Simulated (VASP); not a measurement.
Calculation: PBE GGA, VASP's PBE PAW potentials (set 64) (plane waves; VASP).

The input files of a VASP run:

**POSCAR**
```
BPt
1
    5.3553380000     0.0000000000     0.0000000000
   -2.6776690000     4.6378590000     0.0000000000
    0.0000000000     0.0000000000     4.3212980000
Pt B
3 3
Direct
  0.5000000000   0.0000000000   0.0000000000
  0.5000000000   0.5000000000   0.0000000000
  0.0000000000   0.5000000000   0.0000000000
  0.0000000000   0.0000000000   0.0000000000
  0.3333330000   0.6666670000   0.5000000000
  0.6666670000   0.3333330000   0.5000000000
```

File KPOINTS:
```
Automatic
0
Gamma
4 4 4
0 0 0
```

**INCAR**
```
! general
SYSTEM   = BPt
PREC     = Accurate
ENCUT    = 400
LREAL    = .FALSE.
LASPH    = .TRUE.

! electronic loop
EDIFF    = 1E-8
NELM     = 100
ALGO     = Normal
LMAXMIX  = 6

! smearing
ISMEAR   = 0
SIGMA    = 0.136

! functional
GGA      = PE

! ions
IBRION   = 8
NSW      = 1
ISIF     = 2

! output
LWAVE    = .FALSE.
LCHARG   = .FALSE.

! other
LEPSILON = .TRUE.
```

POTCAR, in this order: Pt B (PBE.64 set). Program: vasp_std.

Output of the run:

OSZICAR:
```
...
RMM:  11    -0.259248007774E+00    0.43297E-07   -0.10125E-07  1761   0.939E-05    0.196E-05
RMM:  12    -0.259248094441E+00   -0.86668E-07   -0.10082E-07  1816   0.498E-05    0.451E-06
RMM:  13    -0.259248161599E+00   -0.67158E-07   -0.42851E-08  2026   0.312E-05    0.114E-06
RMM:  14    -0.259248167378E+00   -0.57787E-08   -0.32970E-08  2170   0.241E-05    0.766E-07
 Linear response progress:
  Degree of freedom:   4/  7
       N       E                     dE             d eps       ncg     rms          rms(c)
RMM:   1    -0.324210164245E-01   -0.32421E-01    0.19895E-02  1952   0.732E-01
RMM:   2    -0.322316315675E-01    0.18938E-03   -0.24269E-03  1537   0.148E-01    0.762E-02
RMM:   3    -0.320660810322E-01    0.16555E-03   -0.17489E-04  1545   0.553E-02    0.440E-02
RMM:   4    -0.319459255708E-01    0.12016E-03   -0.72379E-05  1507   0.422E-02    0.829E-03
RMM:   5    -0.319485105419E-01   -0.25850E-05   -0.15685E-05  1568   0.144E-02    0.234E-03
RMM:   6    -0.319534974223E-01   -0.49869E-05   -0.26145E-06  1633   0.368E-03    0.156E-03
RMM:   7    -0.319570770933E-01   -0.35797E-05   -0.10724E-06  1576   0.131E-03    0.114E-03
RMM:   8    -0.319651430944E-01   -0.80660E-05   -0.14088E-07  1617   0.193E-03    0.212E-04
RMM:   9    -0.319639880637E-01    0.11550E-05    0.75827E-08  1649   0.420E-04    0.111E-04
RMM:  10    -0.319629331722E-01    0.10549E-05   -0.13446E-07  1522   0.314E-04    0.581E-05
RMM:  11    -0.319631095263E-01   -0.17635E-06   -0.95295E-08  1724   0.964E-05    0.165E-05
RMM:  12    -0.319632166124E-01   -0.10709E-06   -0.25604E-08  1688   0.556E-05    0.115E-05
RMM:  13    -0.319631696805E-01    0.46932E-07   -0.20004E-08  1703   0.343E-05    0.393E-06
RMM:  14    -0.319631484153E-01    0.21265E-07   -0.18198E-08  1889   0.222E-05    0.107E-06
RMM:  15    -0.319631532033E-01   -0.47880E-08   -0.16467E-08  1890   0.174E-05    0.328E-07
 Linear response progress:
  Degree of freedom:   5/  7
       N       E                     dE             d eps       ncg     rms          rms(c)
RMM:   1    -0.247264645091E-01   -0.24726E-01   -0.10188E-02   977   0.630E-01
RMM:   2    -0.247692374472E-01   -0.42773E-04   -0.15590E-03   871   0.102E-01    0.845E-02
RMM:   3    -0.247068120917E-01    0.62425E-04   -0.51824E-05   847   0.336E-02    0.499E-02
RMM:   4    -0.245929043031E-01    0.11391E-03   -0.40952E-05   859   0.355E-02    0.103E-02
RMM:   5    -0.244123338255E-01    0.18057E-03   -0.85232E-06   789   0.135E-02    0.144E-03
RMM:   6    -0.244348564868E-01   -0.22523E-04   -0.18179E-06   855   0.308E-03    0.664E-04
RMM:   7    -0.244276881463E-01    0.71683E-05   -0.99959E-07   884   0.123E-03    0.218E-04
RMM:   8    -0.244275819207E-01    0.10623E-06   -0.61432E-07   894   0.459E-04    0.776E-05
RMM:   9    -0.244283336794E-01   -0.75176E-06   -0.55128E-07   883   0.161E-04    0.218E-05
RMM:  10    -0.244282130954E-01    0.12058E-06   -0.59348E-07   936   0.501E-05    0.105E-05
RMM:  11    -0.244282034758E-01    0.96197E-08   -0.64876E-07   919   0.292E-05    0.437E-06
RMM:  12    -0.244283184411E-01   -0.11497E-06   -0.53197E-07   931   0.123E-05    0.295E-06
RMM:  13    -0.244284587139E-01   -0.14027E-06   -0.46668E-07   874   0.131E-05    0.464E-06
RMM:  14    -0.244283834751E-01    0.75239E-07   -0.44091E-07   825   0.993E-06    0.292E-06
RMM:  15    -0.244284181572E-01   -0.34682E-07   -0.45822E-07   603   0.615E-06    0.602E-06
RMM:  16    -0.244284192231E-01   -0.10659E-08   -0.36175E-07   596   0.617E-06    0.932E-06
RMM:  17    -0.244284765475E-01   -0.57324E-07   -0.34729E-07   688   0.709E-06    0.779E-06
RMM:  18    -0.244285569315E-01   -0.80384E-07   -0.32765E-07   890   0.880E-06    0.585E-06
RMM:  19    -0.244286086167E-01   -0.51685E-07   -0.28371E-07   739   0.688E-06    0.476E-06
RMM:  20    -0.244286606077E-01   -0.51991E-07   -0.25449E-07   816   0.724E-06    0.330E-06
RMM:  21    -0.244287312553E-01   -0.70648E-07   -0.24336E-07   872   0.805E-06    0.604E-07
RMM:  22    -0.244287590013E-01   -0.27746E-07   -0.21181E-07   609   0.597E-06    0.439E-07
RMM:  23    -0.244287674204E-01   -0.84191E-08   -0.19799E-07   425   0.541E-06    0.143E-06
RMM:  24    -0.244287967352E-01   -0.29315E-07   -0.17560E-07   730   0.636E-06    0.967E-07
RMM:  25    -0.244288220052E-01   -0.25270E-07   -0.16125E-07   654   0.596E-06    0.462E-07
RMM:  26    -0.244288429807E-01   -0.20976E-07   -0.14490E-07   628   0.587E-06    0.418E-07
RMM:  27    -0.244288502213E-01   -0.72406E-08   -0.13038E-07   461   0.538E-06    0.848E-07
RMM:  28    -0.244288692261E-01   -0.19005E-07   -0.11826E-07   657   0.590E-06    0.771E-07
RMM:  29    -0.244288805217E-01   -0.11296E-07   -0.10443E-07   510   0.547E-06    0.723E-07
RMM:  30    -0.244289040122E-01   -0.23491E-07   -0.95331E-08   726   0.610E-06    0.154E-07
RMM:  31    -0.244289103652E-01   -0.63529E-08   -0.83540E-08   415   0.519E-06    0.292E-07
 Linear response progress:
  Degree of freedom:   6/  7
       N       E                     dE             d eps       ncg     rms          rms(c)
RMM:   1    -0.300391451264E-01   -0.30039E-01    0.32842E-03  2921   0.778E-01
RMM:   2    -0.298699524913E-01    0.16919E-03   -0.19063E-03  2213   0.154E-01    0.723E-02
RMM:   3    -0.298347029322E-01    0.35250E-04   -0.43995E-04  2176   0.104E-01    0.671E-02
RMM:   4    -0.297912816071E-01    0.43421E-04   -0.82796E-05  2183   0.490E-02    0.347E-02
RMM:   5    -0.297431970609E-01    0.48085E-04   -0.28810E-05  2119   0.280E-02    0.544E-03
RMM:   6    -0.297311217173E-01    0.12075E-04   -0.55113E-06  2358   0.710E-03    0.248E-03
RMM:   7    -0.297082140938E-01    0.22908E-04   -0.32073E-06  2226   0.457E-03    0.102E-03
RMM:   8    -0.297089715626E-01   -0.75747E-06   -0.12987E-06  2335   0.175E-03    0.257E-04
RMM:   9    -0.297087111764E-01    0.26039E-06   -0.58884E-07  2503   0.569E-04    0.146E-04
RMM:  10    -0.297087884040E-01   -0.77228E-07   -0.34045E-07  2384   0.243E-04    0.922E-05
RMM:  11    -0.297091556855E-01   -0.36728E-06   -0.25847E-07  2417   0.133E-04    0.229E-05
RMM:  12    -0.297092273423E-01   -0.71657E-07   -0.14074E-07  2764   0.599E-05    0.103E-05
RMM:  13    -0.297092413995E-01   -0.14057E-07   -0.10868E-07  2903   0.327E-05    0.295E-06
RMM:  14    -0.297092311870E-01    0.10213E-07   -0.93933E-08  3376   0.234E-05    0.136E-06
RMM:  15    -0.297092327388E-01   -0.15518E-08   -0.99905E-08  3264   0.215E-05    0.571E-07
 Linear response progress:
  Degree of freedom:   7/  7
       N       E                     dE             d eps       ncg     rms          rms(c)
RMM:   1    -0.325834981081E-01   -0.32583E-01    0.30385E-02  1348   0.881E-01
RMM:   2    -0.327802089065E-01   -0.19671E-03   -0.23766E-03   968   0.177E-01    0.948E-02
RMM:   3    -0.327239191499E-01    0.56290E-04   -0.17243E-04   955   0.618E-02    0.550E-02
RMM:   4    -0.326924427899E-01    0.31476E-04   -0.56832E-05   950   0.383E-02    0.121E-02
RMM:   5    -0.326911048685E-01    0.13379E-05   -0.76514E-06   969   0.123E-02    0.168E-03
RMM:   6    -0.326941267505E-01   -0.30219E-05   -0.12904E-06  1036   0.300E-03    0.108E-03
RMM:   7    -0.326979557856E-01   -0.38290E-05    0.21222E-07   972   0.149E-03    0.256E-04
RMM:   8    -0.326977548040E-01    0.20098E-06   -0.87782E-08  1021   0.440E-04    0.127E-04
RMM:   9    -0.326977235873E-01    0.31217E-07   -0.61210E-08  1032   0.192E-04    0.311E-05
RMM:  10    -0.326977568312E-01   -0.33244E-07   -0.21874E-08  1092   0.637E-05    0.154E-05
RMM:  11    -0.326977432804E-01    0.13551E-07   -0.58881E-08  1132   0.295E-05    0.198E-05
RMM:  12    -0.326977420379E-01    0.12424E-08   -0.13483E-08  1166   0.167E-05    0.198E-05
 Linear response finished
```

File OUTCAR:
```
------------------------ aborting loop because EDIFF is reached ----------------------------------------

 HEAD OF MICROSCOPIC STATIC DIELECTRIC TENSOR (INDEPENDENT PARTICLE, excluding Hartree and local field effects)
 ------------------------------------------------------
          36.630271     0.000000    -0.000000
           0.000000    36.630275     0.000000
           0.000000    -0.000000    37.817969
 ------------------------------------------------------

 MACROSCOPIC STATIC DIELECTRIC TENSOR (including local field effects in DFT)
 ------------------------------------------------------
          36.059416     0.000000     0.000000
          -0.000000    36.059420    -0.000000
          -0.000000    -0.000000    37.059557
 ------------------------------------------------------

 PIEZOELECTRIC TENSOR (including local field effects)  for field in x, y, z        (e  Angst)
          XX          YY          ZZ          XY          YZ          ZX
  --------------------------------------------------------------------------------
  x     0.00000     0.00000     0.00000     0.00000     0.00000     0.00000
  y     0.00000     0.00000     0.00000     0.00000     0.00000     0.00000
  z     0.00000     0.00000     0.00000     0.00000     0.00000     0.00000

 PIEZOELECTRIC TENSOR (including local field effects)  for field in x, y, z        (C/m^2)
          XX          YY          ZZ          XY          YZ          ZX
  --------------------------------------------------------------------------------
  x     0.00000     0.00000     0.00000     0.00000     0.00000     0.00000
  y     0.00000     0.00000     0.00000     0.00000     0.00000     0.00000
  z     0.00000     0.00000     0.00000     0.00000     0.00000     0.00000

 BORN EFFECTIVE CHARGES (including local field effects) (in |e|, cummulative output)
 ---------------------------------------------------------------------------------
 ion    1
    1    -1.90823     0.00000     0.00000
    2     0.00000    -4.79926     0.00000
    3     0.00000     0.00000    -3.71878
 ion    2
    1    -4.07650     1.25185     0.00000
    2     1.25185    -2.63099     0.00000
    3    -0.00000     0.00000    -3.71878
 ion    3
    1    -4.07650    -1.25185     0.00000
    2    -1.25185    -2.63099     0.00000
    3     0.00000     0.00000    -3.71878
 ion    4
    1     5.35675     0.00000     0.00000
    2     0.00000     5.35675     0.00000
    3     0.00000    -0.00000     0.69262
 ion    5
    1     2.35224     0.00000     0.00000
    2     0.00000     2.35224     0.00000
    3    -0.00000     0.00000     5.23186
 ion    6
    1     2.35224     0.00000     0.00000
    2     0.00000     2.35224     0.00000
    3     0.00000     0.00000     5.23186

   1 f  =    9.830945 THz    61.769650 2PiTHz  327.925034 cm-1    40.657504 meV
             X         Y         Z           dx          dy          dz
      2.677669  0.000000  0.000000     0.000000   -0.000000    0.069534
      1.338834  2.318929  0.000000     0.000000    0.000000    0.069534
     -1.338834  2.318929  0.000000    -0.000000    0.000000    0.069534
      0.000000  0.000000  0.000000     0.000000   -0.000000   -0.989945
     -0.000003  3.091908  2.160649    -0.000000   -0.000000    0.052461
      2.677672  1.545951  2.160649    -0.000000   -0.000000    0.052461

   2 f  =    6.460296 THz    40.591239 2PiTHz  215.492289 cm-1    26.717627 meV
             X         Y         Z           dx          dy          dz
      2.677669  0.000000  0.000000    -0.000000    0.577350   -0.000000
      1.338834  2.318929  0.000000     0.500000   -0.288675   -0.000000
     -1.338834  2.318929  0.000000    -0.500000   -0.288675   -0.000000
      0.000000  0.000000  0.000000    -0.000000   -0.000000    0.000000
     -0.000003  3.091908  2.160649     0.000000    0.000000   -0.000000
      2.677672  1.545951  2.160649     0.000000    0.000000   -0.000000

   3 f  =    5.448035 THz    34.231013 2PiTHz  181.726882 cm-1    22.531252 meV
             X         Y         Z           dx          dy          dz
      2.677669  0.000000  0.000000    -0.000000   -0.508141   -0.000000
      1.338834  2.318929  0.000000     0.461458    0.291127    0.000000
     -1.338834  2.318929  0.000000    -0.461458    0.291127   -0.000000
      0.000000  0.000000  0.000000    -0.000000    0.168706    0.000000
     -0.000003  3.091908  2.160649     0.000000   -0.242832    0.000000
      2.677672  1.545951  2.160649     0.000000   -0.242832    0.000000

   4 f  =    5.448035 THz    34.231012 2PiTHz  181.726881 cm-1    22.531251 meV
             X         Y         Z           dx          dy          dz
      2.677669  0.000000  0.000000    -0.557549    0.000000   -0.000000
      1.338834  2.318929  0.000000     0.241718   -0.461458   -0.000000
     -1.338834  2.318929  0.000000     0.241718    0.461458    0.000000
      0.000000  0.000000  0.000000    -0.168706   -0.000000    0.000000
     -0.000003  3.091908  2.160649     0.242832    0.000000   -0.000000
      2.677672  1.545951  2.160649     0.242832    0.000000    0.000000

   5 f  =    0.006090 THz     0.038265 2PiTHz    0.203145 cm-1     0.025187 meV
             X         Y         Z           dx          dy          dz
      2.677669  0.000000  0.000000    -0.000736   -0.561254    0.000000
      1.338834  2.318929  0.000000    -0.001212   -0.562082    0.000000
     -1.338834  2.318929  0.000000    -0.000257   -0.562081    0.000000
      0.000000  0.000000  0.000000    -0.000173   -0.132236    0.000000
     -0.000003  3.091908  2.160649    -0.000175   -0.133482    0.000000
      2.677672  1.545951  2.160649    -0.000175   -0.133482    0.000000

   6 f  =    0.006090 THz     0.038265 2PiTHz    0.203145 cm-1     0.025187 meV
             X         Y         Z           dx          dy          dz
      2.677669  0.000000  0.000000    -0.562357    0.000734   -0.000000
      1.338834  2.318929  0.000000    -0.561529    0.000258   -0.000000
     -1.338834  2.318929  0.000000    -0.561530    0.001213   -0.000000
      0.000000  0.000000  0.000000    -0.132236    0.000173   -0.000000
     -0.000003  3.091908  2.160649    -0.133482    0.000175   -0.000000
      2.677672  1.545951  2.160649    -0.133482    0.000175   -0.000000
...
```
(Selected blocks of OUTCAR.)

The run gives a metal, for which the static dielectric tensor and Born charges printed by LEPSILON have no physical meaning: a metal screens a static field completely. Of the Γ-point modes, only the first six are shown; eleven of the others are imaginary (up to 419i cm-1), so at this fixed cell the structure is a saddle held by symmetry.

The structure was generated: BPt was put into an ordered model structure, which need not be its known phase. The cell was not relaxed at this level and is strongly stretched (pressure about -24 GPa), which softens bonds and may itself cause imaginary modes. The k-mesh is coarse (spacing up to 0.36 per Å, 2π included), so the numbers may not be converged in it. The run is one of a series of settings (EDIFF = 1E-8, IBRION = 8, LEPSILON = .TRUE., NSW = 1 against the base run), some of them coarse on purpose. The electron count is odd and the run is not spin-polarised, which forces a metal.
